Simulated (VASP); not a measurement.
OSZICAR of a VASP run on Be₂C (atoms displaced from the space group 225 structure):

OSZICAR:
```
       N       E                     dE             d eps       ncg     rms          rms(c)
DAV:   1     0.395312878937E+00    0.39531E+00   -0.34798E+03 10760   0.735E+02
DAV:   2    -0.182831890412E+02   -0.18679E+02   -0.17676E+02 16728   0.109E+02
DAV:   3    -0.185417805824E+02   -0.25859E+00   -0.25859E+00 12752   0.142E+01
DAV:   4    -0.185428600119E+02   -0.10794E-02   -0.10794E-02 17896   0.931E-01
DAV:   5    -0.185428604852E+02   -0.47329E-06   -0.47329E-06 12752   0.124E-02    0.538E+00
DAV:   6    -0.174983048325E+02    0.10446E+01   -0.40912E+00 11672   0.113E+01    0.220E+00
DAV:   7    -0.174389686546E+02    0.59336E-01   -0.16133E-01 16608   0.321E+00    0.128E+00
DAV:   8    -0.174294211190E+02    0.95475E-02   -0.10909E-02 11064   0.147E+00    0.143E-01
DAV:   9    -0.174294639769E+02   -0.42858E-04   -0.17568E-04 19176   0.126E-01    0.105E-01
DAV:  10    -0.174294967279E+02   -0.32751E-04   -0.13613E-04 12176   0.998E-02    0.109E-02
DAV:  11    -0.174294957656E+02    0.96234E-06   -0.12787E-05 14208   0.265E-02    0.751E-03
DAV:  12    -0.174294968074E+02   -0.10418E-05   -0.12460E-06 11160   0.109E-02    0.884E-04
DAV:  13    -0.174294968140E+02   -0.66087E-08   -0.36218E-08  5664   0.194E-03
   1 F= -.17429497E+02 E0= -.17429497E+02  d E =-.133923E-12
```

### Question
Which electronic solver shows in the log?

### Answer
It is blocked Davidson (ALGO = Normal, or the opening steps of other solvers). The INCAR had ALGO = Normal.

### Question
Can the final energy be trusted as converged?

### Answer
The calculation finished and met its thresholds. It stopped with EDIFF = 1E-6, NELM = 100 (PBE GGA, plane waves, VASP's PBE PAW potentials (set 64)).

The structure comes from a computed database's Be2C entry; how it stands against other phases isn't given here. The cell was not relaxed at this level, atoms are displaced from their ideal sites.
